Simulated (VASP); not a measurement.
# ScBr3 (P1) in VASP: notebook, part 2 of 2

VASP 6.6.1. Earlier steps stand in the parts before.

## 4. Single point, PBE

This run uses another cell than the first one, of 30.29 Å³/atom.

INCAR

```
PREC = Accurate
ENCUT = 400
EDIFF = 1E-6
ISMEAR = 0
SIGMA = 0.1
LREAL = F
LASPH = T
NELM = 120
ALGO = Normal
ISIF = 2
LWAVE = F
LCHARG = F
GGA = PE
NBANDS = 42
GGA_COMPAT = F
```

KPOINTS

```
regular mesh
0
Gamma
  3 3 3
```

POSCAR

```
ScBr3
1.0
    3.3132280000      5.8119110000     -0.0227970000
   -3.3424600000      5.8287880000     -0.0043720000
   -0.0073620000     -3.8947960000      6.2651080000
Br Sc
6 2
Direct
    0.0612533802      0.4178085884      0.2423145862
    0.7500903011      0.1014062312      0.2401408175
    0.4227967423      0.7279733551      0.2443879973
    0.9240376389      0.5785543308      0.7977003310
    0.2570191638      0.9106413353      0.7409470978
    0.6125393368      0.2455230440      0.7835544872
    0.3496232172      0.3201596076      0.0082519086
    0.6691345378      0.6608336748      0.0175443783
```

Potentials or basis: VASP PAW PBE potentials, release 64 (Br, Sc_sv).

On the command line:

```console
> cat potpaw_PBE.64/Br/POTCAR potpaw_PBE.64/Sc_sv/POTCAR > POTCAR
> mpirun -np 1 vasp_std > vasp.out
```

OUTCAR:

```text
PREC = Accurate
   ENCUT = 400
   EDIFF = 1E-6
   ISMEAR = 0
   LREAL = F
   LASPH = T
   NELM = 120
   ISIF = 2
   GGA = PE

 ion  position               nearest neighbor table
   1  0.061  0.418  0.242-   8 2.53   7 2.81
   2  0.750  0.101  0.240-   7 2.52   8 2.85
   3  0.423  0.728  0.244-   8 2.61   7 2.64
   4  0.924  0.579  0.798-   8 2.57   7 2.63
   5  0.257  0.911  0.741-   7 2.73   8 2.80
   6  0.613  0.246  0.784-   8 2.64   7 2.67
   7  0.350  0.320  0.008-   2 2.52   4 2.63   3 2.64   6 2.67   5 2.73   1 2.81
   8  0.669  0.661  0.018-   1 2.53   4 2.57   3 2.61   6 2.64   5 2.80   2 2.85

  LATTYP: Found a triclinic cell.
 ALAT       =     6.6900156170
 B/A-ratio  =     1.0043532454
 C/A-ratio  =     1.0940466131
 COS(alpha) =     0.0019813610
 COS(beta)  =     0.4483338037
 COS(gamma) =     0.5072655019

  Lattice vectors:

 A1 = (   3.3132280000,   5.8119110000,  -0.0227970000)
 A2 = (  -3.3424600000,   5.8287880000,  -0.0043720000)
 A3 = (   3.3058660000,   1.9171150000,   6.2423110000)

Analysis of symmetry for initial positions (statically):
=====================================================================
 Subroutine PRICEL returns:
 Original cell was already a primitive cell.

 Routine SETGRP: Setting up the symmetry group for a
 triclinic supercell.

 Subroutine GETGRP returns: Found  1 space group operations
 (whereof  1 operations were pure point group operations)
 out of a pool of  2 trial point group operations.

The static configuration has the point symmetry C_1 .

Analysis of symmetry for dynamics (positions and initial velocities):
=====================================================================
 Subroutine PRICEL returns:
 Original cell was already a primitive cell.

 Routine SETGRP: Setting up the symmetry group for a
 triclinic supercell.

[... 127 lines left out ...]
  Fermi-wavevector in a.u.,A,eV,Ry     =   1.050325  1.984826 15.009698  1.103182
  Thomas-Fermi vector in A             =   2.185323
   LORBIT       =      0    0 simple, 1 ext, 2 COOP (PROOUT), +10 PAW based schemes
   GGA     = PE    functional components
   LHFCALC =     F    Hartree Fock is set to
   AEXX    =    0.0000 exact exchange contribution
   IVDW    =     0    specifies the selected vdW correction
   LEPSILON=     F    determine dielectric tensor
   LRPA    =     F    only Hartree local field effects (RPA)
 non-spin polarized calculation
 Gauss-broadening in eV      SIGMA  =   0.10
  energy-cutoff  :      400.00
  volume of cell :      242.34
 maximum number of plane-waves:      4425
 NGX is ok and might be reduce to    48
   NGX = 21   NGY = 21   NGZ = 25

 number of electron      64.0000001 magnetization

 Free energy of the ion-electron system (eV)
  ---------------------------------------------------
  ext. energy  EPLUGINS =         0.00000000
  ---------------------------------------------------
  free energy    TOTEN  =       -35.73524394 eV

  energy without entropy =      -35.73524394  energy(sigma->0) =      -35.73524394

 E-fermi :   0.6672     XC(G=0):  -8.2894

 val. band max:        0.0985966202   @ k =   0.0000   0.0000   0.0000
 cond. band min:       2.7730627921   @ k =   0.3333  -0.3333   0.3333
 fundamental gap:      2.6744661720
 Fermi energy:         0.6672307663

 k-point     1 :       0.0000    0.0000    0.0000
  band No.  band energies     occupation
      1     -48.9122      2.00000
      2     -48.8898      2.00000
      3     -27.5428      2.00000
      4     -27.5258      2.00000
      5     -27.5241      2.00000
      6     -27.5081      2.00000
[... 619 lines left out ...]
     41       4.6258      0.00000
     42       4.8588      0.00000

------------------------ aborting loop because EDIFF is reached ----------------------------------------

  FORCE on cell =-STRESS in cart. coord.  units (eV):
  Direction    XX          YY          ZZ          XY          YZ          ZX
  --------------------------------------------------------------------------------------
  -------------------------------------------------------------------------------------
  Total        2.5948266      1.0091944      3.3311748      0.1922221     -1.0890011      1.4582816
  in kB       17.1547740      6.6719301     22.0228783      1.2708080     -7.1995435      9.6409110
  external PRESSURE =      15.2831941 kB  Pullay stress =       0.0000000 kB

 VOLUME and BASIS-vectors are now :
 -----------------------------------------------------------------------------
  energy-cutoff  :      400.00
  volume of cell :      242.34
      direct lattice vectors                 reciprocal lattice vectors
     3.313228000  5.811911000 -0.022797000     0.150615736  0.086409507  0.053894719
    -3.342460000  5.828788000 -0.004372000    -0.149883317  0.085652975  0.053071300
    -0.007362000 -3.894796000  6.265108000     0.000443456  0.000374192  0.159847311

 POSITION                                       TOTAL-FORCE (eV/Angst)
 -----------------------------------------------------------------------------------
     -1.19535      1.84755      1.51490         0.611751      0.465423      0.463767
      2.14451      4.01523      1.48697         0.488255     -0.807478      0.357870
     -1.03420      5.74862      1.51830        -0.165602      0.121865      0.211710
      1.12188      5.63582      4.97408         0.033493      0.367782     -0.686412
     -2.19767      3.91587      4.63227         0.245971      0.315325      0.691951
      1.20306      1.93934      4.89402        -0.471508     -0.166154     -0.338172
      0.08820      3.86598      0.04233        -0.197511     -0.413659     -0.396873
      0.00806      7.67248      0.09177        -0.544849      0.116896     -0.303840
 -----------------------------------------------------------------------------------
    total drift:                                0.000994      0.000459     -0.000722

  FREE ENERGIE OF THE ION-ELECTRON SYSTEM (eV)
  ---------------------------------------------------
  free  energy   TOTEN  =       -35.7352439447 eV

  energy  without entropy=      -35.7352439447  energy(sigma->0) =      -35.73524394
```

OSZICAR:

```text
N       E                     dE             d eps       ncg     rms          rms(c)
DAV:   1     0.748999472898E+03    0.74900E+03   -0.23795E+04  1296   0.111E+03
DAV:   2     0.791869628722E+02   -0.66981E+03   -0.65093E+03  1304   0.386E+02
DAV:   3    -0.325013531128E+02   -0.11169E+03   -0.10482E+03  1880   0.140E+02
DAV:   4    -0.397772994702E+02   -0.72759E+01   -0.72341E+01  1856   0.400E+01
DAV:   5    -0.399002672595E+02   -0.12297E+00   -0.12275E+00  1704   0.570E+00    0.125E+01
DAV:   6    -0.358593632269E+02    0.40409E+01   -0.78288E+00  1886   0.247E+01    0.572E+00
DAV:   7    -0.357514876622E+02    0.10788E+00   -0.69227E-01  1768   0.468E+00    0.275E+00
DAV:   8    -0.357377880050E+02    0.13700E-01   -0.20836E-01  1730   0.263E+00    0.637E-01
DAV:   9    -0.357366059180E+02    0.11821E-02   -0.48657E-02  1768   0.218E+00    0.607E-01
DAV:  10    -0.357357380665E+02    0.86785E-03   -0.78134E-03  1686   0.116E+00    0.279E-01
DAV:  11    -0.357353427662E+02    0.39530E-03   -0.36279E-03  1692   0.598E-01    0.954E-02
DAV:  12    -0.357352444280E+02    0.98338E-04   -0.60467E-04  1656   0.184E-01    0.477E-02
DAV:  13    -0.357352353816E+02    0.90465E-05   -0.56272E-05  1766   0.591E-02    0.150E-02
DAV:  14    -0.357352447172E+02   -0.93357E-05   -0.25044E-05  1448   0.268E-02    0.206E-02
DAV:  15    -0.357352439447E+02    0.77254E-06   -0.27926E-06  1178   0.199E-02
   1 F= -.35735244E+02 E0= -.35735244E+02  d E =-.189398E-16
```

Run time: 2 min. Hardware: 1 thread of Intel Xeon (Emerald Rapids), shared host; peak memory 0.36 GiB.

What came out:

```yaml
Free_energy: -35.7352 eV
Pressure: 1.5 GPa
Largest_force: 1.009 eV/Å
Band_gap_on_the_k_mesh: 2.67 eV (least direct gap 2.85 eV)
```

Forces on the atoms (eV/Å):
```
Br   0.612  0.465  0.464
Br   0.488 -0.807  0.358
Br  -0.166  0.122  0.212
Br   0.033  0.368 -0.686
Br   0.246  0.315  0.692
Br  -0.472 -0.166 -0.338
Sc  -0.198 -0.414 -0.397
Sc  -0.545  0.117 -0.304
```

Caveat: forces of over 1 eV/Å act on the atoms, so gaps and moduli don't describe the material at rest.

## 5. Overview

```tsv
cell	gap on the mesh (eV)	pressure (GPa)	largest force (eV/Å)
a = 6.350, b = 6.377, c = 7.002 Å, angles 117.3, 117.5, 59.5°, 8 atoms, atomic positions A	2.66	9.9	2.12
a = 6.532, b = 6.560, c = 7.203 Å, angles 117.3, 117.5, 59.5°, 8 atoms, atomic positions B	2.70	4.7	1.35
a = 6.690, b = 6.719, c = 7.377 Å, angles 117.3, 117.5, 59.5°, 8 atoms, atomic positions C	2.67	1.5	1.01
```

Alike in all rows: task single point; level PBE; potentials or basis VASP PAW PBE potentials, release 64 (Br, Sc_sv); no spin polarisation; k mesh 3 × 3 × 3; cutoff (eV) 400; smearing gaussian 0.1 eV.

Caveats: forces of over 1 eV/Å act on the atoms, so gaps and moduli don't describe the material at rest; the cell stands under pressure (at least some runs).

Total energies depend on the potentials used, so only differences within one code and one set of settings carry meaning.
